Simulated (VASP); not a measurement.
# InMo3Au (Pm-3m) in VASP: single point with LDA

Aim: the single point of InMo3Au with LDA.

All numbers are computed with VASP 6.6.1; they aren't measurements. Logs are shortened: lines on timing, memory, paths and dates and some standing lists are left out, and cuts for length are marked.

## (1) The crystal as given

Symmetry: Pm-3m, No. 221, cubic system. The conventional cell has a = 4.416 Å, b = 4.416 Å, c = 4.416 Å, α = 90.00°, β = 90.00°, γ = 90.00°. In (site symmetry m-3m) has 12 Mo at 3.12 Å as nearest neighbours. Mo (site symmetry 4/mmm) is surrounded by 2 Au at 2.21 Å. Au (site symmetry m-3m) has 6 Mo at 2.21 Å as nearest neighbours.

The cell was built by a generator and needn't be a form met in nature.

## (2) Single point, LDA

Input file INCAR:

```
ALGO = Fast
EDIFF = 1E-6
ENCUT = 520
GGA = CA
ISIF = 2
ISMEAR = -1
LASPH = True
LCHARG = False
LREAL = False
LWAVE = False
NBANDS = 41
NELM = 60
PREC = Accurate
SIGMA = 0.1
```

Input file KPOINTS:

```
k-points
0
Gamma
  8 8 8
```

Input file POSCAR:

```
InMo3Au
1.0
    4.4158428700      0.0000000000      0.0000000000
    0.0000000000      4.4158428700      0.0000000000
    0.0000000000      0.0000000000      4.4158428700
In Mo Au
1 3 1
Direct
    0.0000000000      0.0000000000      0.0000000000
    0.0000000000      0.5000000000      0.5000000000
    0.5000000000      0.0000000000      0.5000000000
    0.5000000000      0.5000000000      0.0000000000
    0.5000000000      0.5000000000      0.5000000000
```

Potentials or basis: VASP PAW LDA potentials, release 64 (In_d, Mo_sv, Au).

On the command line:

```sh
$ cat potpaw_LDA.64/In_d/POTCAR potpaw_LDA.64/Mo_sv/POTCAR potpaw_LDA.64/Au/POTCAR > POTCAR
$ mpirun -np 1 vasp_std > vasp.out
```

OUTCAR:

```text
EDIFF = 1E-6
   ENCUT = 520
   GGA = CA
   ISIF = 2
   ISMEAR = -1
   LASPH = True
   LREAL = False
   NELM = 60
   PREC = Accurate

 ion  position               nearest neighbor table
   1  0.000  0.000  0.000-   2 3.12   3 3.12   4 3.12   2 3.12   3 3.12   2 3.12   4 3.12   2 3.12
                             3 3.12   4 3.12   3 3.12   4 3.12
   2  0.000  0.500  0.500-   5 2.21   5 2.21   4 3.12   1 3.12   1 3.12   4 3.12   1 3.12   3 3.12
                             1 3.12   3 3.12   4 3.12   3 3.12   4 3.12   3 3.12
   3  0.500  0.000  0.500-   5 2.21   5 2.21   4 3.12   1 3.12   1 3.12   4 3.12   2 3.12   4 3.12
                             2 3.12   4 3.12   1 3.12   2 3.12   1 3.12   2 3.12
   4  0.500  0.500  0.000-   5 2.21   5 2.21   3 3.12   1 3.12   2 3.12   3 3.12   2 3.12   1 3.12
                             3 3.12   3 3.12   1 3.12   2 3.12   2 3.12   1 3.12
   5  0.500  0.500  0.500-   2 2.21   3 2.21   4 2.21   4 2.21   3 2.21   2 2.21

  LATTYP: Found a simple cubic cell.
 ALAT       =     4.4158428700

  Lattice vectors:

 A1 = (   4.4158428700,   0.0000000000,   0.0000000000)
 A2 = (   0.0000000000,   4.4158428700,   0.0000000000)
 A3 = (   0.0000000000,   0.0000000000,   4.4158428700)

Analysis of symmetry for initial positions (statically):
=====================================================================
 Subroutine PRICEL returns:
 Original cell was already a primitive cell.

 Routine SETGRP: Setting up the symmetry group for a
 simple cubic supercell.

 Subroutine GETGRP returns: Found 48 space group operations
 (whereof 48 operations were pure point group operations)
 out of a pool of 48 trial point group operations.

The static configuration has the point symmetry O_h .

Analysis of symmetry for dynamics (positions and initial velocities):
=====================================================================
 Subroutine PRICEL returns:
 Original cell was already a primitive cell.

 Routine SETGRP: Setting up the symmetry group for a
 simple cubic supercell.

 Subroutine GETGRP returns: Found 48 space group operations
 (whereof 48 operations were pure point group operations)
 out of a pool of 48 trial point group operations.

The dynamic configuration has the point symmetry O_h .

 Subroutine INISYM returns: Found 48 space group operations
 (whereof 48 operations are pure point group operations),
 and found     1 'primitive' translations

----------------------------------------------------------------------------------------

                                     Primitive cell

  volume of cell :      86.1075

  direct lattice vectors                    reciprocal lattice vectors
     4.415842870  0.000000000  0.000000000     0.226457333  0.000000000  0.000000000
     0.000000000  4.415842870  0.000000000     0.000000000  0.226457333  0.000000000
     0.000000000  0.000000000  4.415842870     0.000000000  0.000000000  0.226457333

  length of vectors
     4.415842870  4.415842870  4.415842870     0.226457333  0.226457333  0.226457333

  position of ions in fractional coordinates (direct lattice)
     0.000000000  0.000000000  0.000000000
     0.000000000  0.500000000  0.500000000
     0.500000000  0.000000000  0.500000000
     0.500000000  0.500000000  0.000000000
     0.500000000  0.500000000  0.500000000

  ion indices of the primitive-cell ions
   primitive index   ion index
                 1           1
                 2           2
                 3           3
                 4           4
                 5           5

----------------------------------------------------------------------------------------

 KPOINTS: k-points

Automatic generation of k-mesh.
 Grid dimensions read from file:
 generate k-points for:    8    8    8

 Generating k-lattice:

  Cartesian coordinates                     Fractional coordinates (reciprocal lattice)
     0.028307167  0.000000000  0.000000000     0.125000000  0.000000000  0.000000000
     0.000000000  0.028307167  0.000000000     0.000000000  0.125000000  0.000000000
     0.000000000  0.000000000  0.028307167     0.000000000  0.000000000  0.125000000

  Length of vectors
     0.028307167  0.028307167  0.028307167

  Shift w.r.t. Gamma in fractional coordinates (k-lattice)
     0.000000000  0.000000000  0.000000000

 Subroutine IBZKPT returns following result:
 ===========================================

 Found     35 irreducible k-points:

 Following reciprocal coordinates:
            Coordinates               Weight
  0.000000  0.000000  0.000000      1.000000
  0.125000  0.000000  0.000000      6.000000
  0.250000  0.000000  0.000000      6.000000
  0.375000  0.000000  0.000000      6.000000
  0.500000  0.000000  0.000000      3.000000
  0.125000  0.125000  0.000000     12.000000
[... 16 lines left out ...]
  0.375000  0.375000  0.125000     24.000000
  0.500000  0.375000  0.125000     24.000000
 [... further k-points ...]
   k-points           NKPTS =     35   k-points in BZ     NKDIM =     35   number of bands    NBANDS=     41
   number of dos      NEDOS =    301   number of ions     NIONS =      5
   total plane-waves  NPLWV =  46656
   dimension x,y,z NGX =    36 NGY =   36 NGZ =   36
   dimension x,y,z NGXF=    72 NGYF=   72 NGZF=   72
   ions per type =               1   3   1
   NGX,Y,Z   is equivalent  to a cutoff of  13.55, 13.55, 13.55 a.u.
   NGXF,Y,Z  is equivalent  to a cutoff of  27.11, 27.11, 27.11 a.u.
 SYSTEM =  unknown system
   PREC   = accura    normal or accurate (medium, high low for compatibility)
   ISTART =      0    job   : 0-new  1-cont  2-samecut
   ICHARG =      2    charge: 1-file 2-atom 10-const
   ISPIN  =      1    spin polarized calculation?
   LNONCOLLINEAR =      F non collinear calculations
   LSORBIT =      F    spin-orbit coupling
   LASPH  =      T    aspherical Exc in radial PAW
   ENCUT  =  520.0 eV  38.22 Ry    6.18 a.u.   8.21  8.21  8.21*2*pi/ulx,y,z
   NELM   =     60;   NELMIN=  2; NELMDL= -5     # of ELM steps
   EDIFF  = 0.1E-05   stopping-criterion for ELM
   LREAL  =      F    real-space projection
   EDIFFG = 0.1E-04   stopping-criterion for IOM
   NSW    =      0    number of steps for IOM
   IBRION =     -1    ionic relax: 0-MD 1-quasi-New 2-CG
   NFREE  =      0    steps in history (QN), initial steepest desc. (CG)
   ISIF   =      2    stress and relaxation
   ISYM   =      2    0-nonsym 1-usesym 2-fastsym
   POTIM  = 0.5000    time-step for ionic-motion
   TEBEG  =    0.0;   TEEND  =   0.0 temperature during run
   PSTRESS=    0.0 pullay stress
   NELECT =      66.0000    total number of electrons
   NUPDOWN=      -1.0000    fix difference up-down
   EMIN   =  10.00;   EMAX   =-10.00  energy-range for DOS
   EFERMI =   0.00;   METHOD = LEGACY
   ISMEAR =    -1;   SIGMA  =   0.10  broadening in eV -4-tet -1-fermi 0-gaus
   EFERMI_NEDOS =   21; number of points for ismear=-14 and -15
   IALGO  =     68    algorithm
   IMIX   =      4    mixing-type and parameters
     AMIX     =   0.40;   BMIX     =  1.00
     AMIX_MAG =   1.60;   BMIX_MAG =  1.00
  volume/ion in A,a.u.               =      17.22       116.22
  Fermi-wavevector in a.u.,A,eV,Ry     =   1.498221  2.831227 30.540535  2.244666
  Thomas-Fermi vector in A             =   2.610008
   LORBIT       =      0    0 simple, 1 ext, 2 COOP (PROOUT), +10 PAW based schemes
   GGA     = CA    functional components
   LHFCALC =     F    Hartree Fock is set to
   AEXX    =    0.0000 exact exchange contribution
   IVDW    =     0    specifies the selected vdW correction
   LEPSILON=     F    determine dielectric tensor
   LRPA    =     F    only Hartree local field effects (RPA)
 non-spin polarized calculation
 RMM-DIIS sequential band-by-band and
  energy-cutoff  :      520.00
  volume of cell :       86.11
 maximum number of plane-waves:      2360
 NGX is ok and might be reduce to    36
   NGX = 17   NGY = 17   NGZ = 17

 number of electron      65.9999981 magnetization

 Free energy of the ion-electron system (eV)
  ---------------------------------------------------
  ext. energy  EPLUGINS =         0.00000000
  ---------------------------------------------------
  free energy    TOTEN  =       -30.51561134 eV

  energy without entropy =      -30.36016787  energy(sigma->0) =      -30.43788960

 E-fermi :  11.4011     XC(G=0): -12.7503

 val. band max:       11.3982185926   @ k =   0.3750   0.2500   0.2500
 cond. band min:      11.4222561673   @ k =   0.3750   0.1250   0.0000
 fundamental gap:      0.0240375747
 Fermi energy:        11.4010985007

 k-point     1 :       0.0000    0.0000    0.0000
  band No.  band energies     occupation
      1     -49.6035      2.00000
      2     -49.5376      2.00000
      3     -49.5376      2.00000
      4     -24.4035      2.00000
      5     -24.4035      2.00000
      6     -24.4035      2.00000
[... 33 lines left out ...]
     40      15.0222      0.00000
     41      15.2073      0.00000

 k-point     2 :       0.1250    0.0000    0.0000
  band No.  band energies     occupation
      1     -49.6001      2.00000
      2     -49.5376      2.00000
      3     -49.5371      2.00000
      4     -24.4387      2.00000
      5     -24.4008      2.00000
      6     -24.4008      2.00000
[... 33 lines left out ...]
     40      14.6500      0.00000
     41      15.1814      0.00000

 k-point     3 :       0.2500    0.0000    0.0000
  band No.  band energies     occupation
      1     -49.5920      2.00000
      2     -49.5375      2.00000
      3     -49.5354      2.00000
      4     -24.5253      2.00000
      5     -24.3941      2.00000
      6     -24.3941      2.00000
[... 875 lines left out ...]
      2     -49.5337      2.00000
      3     -49.5329      2.00000
      4     -24.7285      2.00000
      5     -24.5047      2.00000
      6     -24.3998      2.00000
[... 33 lines left out ...]
     40      13.6745      0.00000
     41      14.1851      0.00000

 k-point    24 :       0.5000    0.3750    0.1250
  band No.  band energies     occupation
      1     -49.5582      2.00000
      2     -49.5333      2.00000
      3     -49.5321      2.00000
      4     -24.7577      2.00000
      5     -24.5137      2.00000
      6     -24.3976      2.00000
[... 33 lines left out ...]
     40      13.7164      0.00000
     41      13.8641      0.00000

 [... further k-points ...]

------------------------ aborting loop because EDIFF is reached ----------------------------------------

  FORCE on cell =-STRESS in cart. coord.  units (eV):
  Direction    XX          YY          ZZ          XY          YZ          ZX
  --------------------------------------------------------------------------------------
  -------------------------------------------------------------------------------------
  Total       29.3307424     29.3307424     29.3307424      0.0000000      0.0000000     -0.0000000
  in kB      545.7488182    545.7488182    545.7488182      0.0000000      0.0000000     -0.0000000
  external PRESSURE =     545.7488182 kB  Pullay stress =       0.0000000 kB

 VOLUME and BASIS-vectors are now :
 -----------------------------------------------------------------------------
  energy-cutoff  :      520.00
  volume of cell :       86.11
      direct lattice vectors                 reciprocal lattice vectors
     4.415842870  0.000000000  0.000000000     0.226457333  0.000000000  0.000000000
     0.000000000  4.415842870  0.000000000     0.000000000  0.226457333  0.000000000
     0.000000000  0.000000000  4.415842870     0.000000000  0.000000000  0.226457333

 POSITION                                       TOTAL-FORCE (eV/Angst)
 -----------------------------------------------------------------------------------
      0.00000      0.00000      0.00000         0.000000      0.000000      0.000000
      0.00000      2.20792      2.20792         0.000000      0.000000      0.000000
      2.20792      0.00000      2.20792         0.000000      0.000000      0.000000
      2.20792      2.20792      0.00000         0.000000      0.000000      0.000000
      2.20792      2.20792      2.20792         0.000000      0.000000      0.000000
 -----------------------------------------------------------------------------------
    total drift:                                0.000000      0.000000      0.000000

  FREE ENERGIE OF THE ION-ELECTRON SYSTEM (eV)
  ---------------------------------------------------
  free  energy   TOTEN  =       -30.5156113366 eV

  energy  without entropy=      -30.3601678721  energy(sigma->0) =      -30.43788960
```

Wall time 3.6 min (1 thread of AMD EPYC 7R43 (Zen 3), shared host); peak memory 0.22 GiB.

What came out:

```yaml
Free_energy: -30.5156 eV
Pressure: 54.6 GPa
Band_gap_on_the_k_mesh: none (metal or under the smearing width)
```

Levels at points of the mesh, in eV from the Fermi level:
```csv
k point,band 29,band 30,band 31,band 32,band 33,band 34,band 35,band 36,band 37,band 38
"(0.00, 0.00, 0.00)",-0.48,-0.26,-0.26,-0.26,0.81,0.81,0.81,1.69,1.69,1.69
"(0.50, 0.00, 0.00)",-1.74,-1.74,-1.61,-0.63,-0.58,0.24,0.57,0.94,0.94,1.69
"(0.50, 0.50, 0.00)",-2.70,-2.70,-1.26,-1.26,-0.63,-0.15,0.43,0.60,0.76,0.76
"(0.50, 0.50, 0.50)",-1.94,-1.94,-1.22,-1.22,-1.22,-1.11,-1.11,-1.11,0.59,0.59
```

Caveat: the pressure on the cell as given is tens of GPa. Spin-orbit coupling is left out, which matters for the levels of Au.
